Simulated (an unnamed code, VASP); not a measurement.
# Hf19Mo12S24O38 (amorphous HfO2 against MoS2, 7.4 A) in two plane-wave programs, part 2 of 2

Wanted: the spread between two codes on one cell, functional and k mesh. Of the first pair: The structure shown is the start of the unnamed-code relaxation below; VASP solves that cell, so the two are compared at the walk's first step.

VASP 6.6.1 and the unnamed code.

So far. Step 4 (Side by side): The forces differ by 53 meV/Å r.m.s., which is 42.6 % of the r.m.s. force of 0.124 eV/Å (both taken over all components). Step 5 (unnamed code: relaxation, PBE with D3(BJ)): This is the run of step 2 again, met here at its other cell.

**6. VASP: single point, PBE with D3(BJ), cell relaxed in part, pair 2**

Level of this step: PBE with D3(BJ), no spin polarisation; plane waves and PAW (Mo_sv, S, Hf_pv, O) (VASP).

The same cell, functional, mesh and smearing now go to VASP, with its own data sets.

Contents of INCAR:

```
SYSTEM = Hf19Mo12S24O38
PREC = Accurate
ENCUT = 600
EDIFF = 1E-06
NELM = 120
ISMEAR = -1
SIGMA = 0.025
LREAL = Auto
ALGO = Normal
GGA = PE
IVDW = 12
NBANDS = 432
LASPH = .TRUE.
LORBIT = 11
LWAVE = .FALSE.
LCHARG = .FALSE.
ISIF = 2
GGA_COMPAT = .FALSE.
EFERMI = MIDGAP
NCORE = 2
```

Contents of POSCAR:

```
Hf19Mo12S24O38
1.0
    9.5400000000      0.0000000000      0.0000000000
    0.0000000000     11.0158400000      0.0000000000
    0.0000000000      0.0000000000     13.8906070000
Mo S Hf O
12 24 19 38
Direct
    0.9662000000      0.0259800000      0.1796300000
    0.1335700000      0.2754900000      0.1764800000
    0.9675000000      0.5241300000      0.1801900000
    0.1319500000      0.7743300000      0.1797900000
    0.2981200000      0.0257400000      0.1773800000
    0.4656400000      0.2749600000      0.1768700000
    0.2986400000      0.5254100000      0.1778800000
    0.4662500000      0.7763800000      0.1792000000
    0.6319500000      0.0267200000      0.1793700000
    0.8024500000      0.2756800000      0.1806900000
    0.6295900000      0.5261600000      0.1812500000
    0.7985400000      0.7792900000      0.1815700000
    0.1331300000      0.1101900000      0.2895500000
    0.1305900000      0.1074600000      0.0650400000
    0.9704000000      0.3567600000      0.2916300000
    0.9659900000      0.3587700000      0.0665800000
    0.1335300000      0.6066900000      0.2912900000
    0.1305600000      0.6076900000      0.0668300000
    0.9673100000      0.8597800000      0.2934600000
    0.9658200000      0.8586900000      0.0683600000
    0.4633400000      0.1086100000      0.2899400000
    0.4658800000      0.1074500000      0.0650900000
    0.3006000000      0.3573000000      0.2893700000
    0.3004400000      0.3584200000      0.0647300000
    0.4626200000      0.6096900000      0.2922300000
    0.4659300000      0.6092800000      0.0665100000
    0.2988400000      0.8592600000      0.2904600000
    0.2981600000      0.8571200000      0.0664400000
    0.7996100000      0.1091200000      0.2923700000
    0.7995900000      0.1087700000      0.0676700000
[... 57 atom lines left out ...]
    0.0283000000      0.0475900000      0.7304500000
    0.2556800000      0.1342700000      0.8451700000
    0.8276500000      0.8932200000      0.6757800000
    0.0461300000      0.1886300000      0.5479500000
    0.6069400000      0.6326900000      0.8343200000
    0.7986300000      0.7281600000      0.5028400000
```

Contents of KPOINTS:

```
Automatic mesh
0
Gamma
1 1 1
0 0 0
```

The projector-augmented-wave data sets are Mo_sv, S, Hf_pv and O (PBE family, release 64).

Launch:

```console
mpirun -np 8 vasp_gam
```

Output:

```text
[... set-up lines as in an earlier step ...]
 entering main loop
       N       E                     dE             d eps       ncg     rms          rms(c)
DAV:   1     0.870203302108E+04    0.87020E+04   -0.49661E+05   896   0.194E+03
DAV:   2    -0.111823092449E+03   -0.88139E+04   -0.85237E+04  1024   0.505E+02
DAV:   3    -0.928451292863E+03   -0.81663E+03   -0.80800E+03  1048   0.134E+02
DAV:   4    -0.953695979685E+03   -0.25245E+02   -0.25093E+02  1008   0.236E+01
[...]
DAV:  20    -0.822313713707E+03   -0.29322E-05   -0.25464E-05   936   0.113E-02    0.300E-02
DAV:  21    -0.822313716252E+03   -0.25446E-05   -0.12915E-05   944   0.101E-02    0.148E-02
DAV:  22    -0.822313716110E+03    0.14181E-06   -0.60843E-06   840   0.703E-03
   1 F= -.84777221E+03 E0= -.84777221E+03  d E =-.746590E-12
```

OUTCAR, selected parts (step 6):

```text
  FREE ENERGIE OF THE ION-ELECTRON SYSTEM (eV)
  ---------------------------------------------------
  free  energy   TOTEN  =      -847.7722140340 eV

  energy  without entropy=     -847.7722140340  energy(sigma->0) =     -847.77221403

[... 1 further part left out ...]
```

The run ends at a pressure of -4.84 GPa, with forces up to 0.26 eV/Å.

**7. Differences**

What differs besides the data sets and the points named for the pairs above, as far as they apply: the data sets hold 1034 valence electrons in the unnamed code (on its default PAW (the set named soft_2) files) and 730 in VASP; the cutoff is 420 eV in the unnamed code and 600 eV in VASP (PREC = Accurate, projectors in real space). Total energies have different zeros and are not compared.

Compared:

```
              quantity  unnamed  VASP  difference
        pressure (GPa)   -3.51  -4.84       +1.34
gap on the k mesh (eV)   1.452  1.465      -0.013
```

Forces on 7 of the 93 atoms, those with the largest forces and the largest differences (eV/Å; atoms numbered as in POSCAR):

| atom | unnamed code x, y, z | VASP x, y, z |
| --- | --- | --- |
| Hf43 | -0.009, -0.005, 0.006 | -0.080, -0.008, 0.177 |
| Hf47 | -0.006, 0.009, 0.013 | -0.110, 0.059, 0.157 |
| Hf51 | -0.007, 0.006, -0.025 | 0.045, -0.020, -0.228 |
| Hf55 | -0.001, -0.005, 0.008 | 0.143, -0.014, 0.218 |
| O57 | -0.005, -0.002, -0.004 | -0.020, -0.009, -0.157 |
| O73 | -0.004, 0.000, 0.008 | -0.094, -0.005, 0.148 |
| O79 | 0.002, 0.012, -0.004 | 0.059, 0.000, 0.145 |

The forces differ by 52 meV/Å r.m.s., where the r.m.s. force is 0.006 eV/Å in the unnamed code and 0.053 eV/Å in VASP: the atoms lie near their places of rest in the unnamed code, so a percentage would say little (all taken over all components). A gap on the mesh is an upper bound, since the band edges may lie between its points; neither run holds spin-orbit coupling, which can move the band edges of a compound of Hf.

**8. Outcome**

```yaml
r_m_s_force_difference_single_point_pbe_with_d3_bj_start_cell_pair_1: 53 meV/Å
r_m_s_force_difference_single_point_pbe_with_d3_bj_cell_relaxed_in_part_pair_2: 52 meV/Å
difference_in_pressure_single_point_pbe_with_d3_bj_cell_relaxed_in_part_pair_2: 1.3 GPa
```

What this shows: The r.m.s. force difference is 53 meV/Å (single point, PBE with D3(BJ), start cell, pair 1), beyond the 12 meV/Å picked in this series as the mark of a large difference. The data sets hold unlike numbers of valence electrons (1034 in the unnamed code and 730 in VASP), so part of the differences may come from the potentials. What causes the difference of the single point, PBE with D3(BJ), start cell, pair 1 pair stays open here. By the marks of this series, far apart in the single point, PBE with D3(BJ), cell relaxed in part, pair 2 pair: the r.m.s. force difference, 52 meV/Å and the difference in pressure, 1.3 GPa. What causes the difference of the single point, PBE with D3(BJ), cell relaxed in part, pair 2 pair stays open here. Such differences can come from data sets, numerical settings and the points named under the comparisons, not from the functional's error against experiment.

[Lines on the potential files, build, host, timing and source positions are cut from VASP's logs without a mark.]

[Logs are printed without paths, hosts, clocks, repeated set-up lines and the standing remarks that a program may print on its own settings, such as how far it seeks lower states.]

[Hosts, paths, dates, database ids (printed as entryN), source tags and the programs' standing remarks are cut or masked in the printed files.]

[VASP runs that did not converge can be left out without a line of their own.]
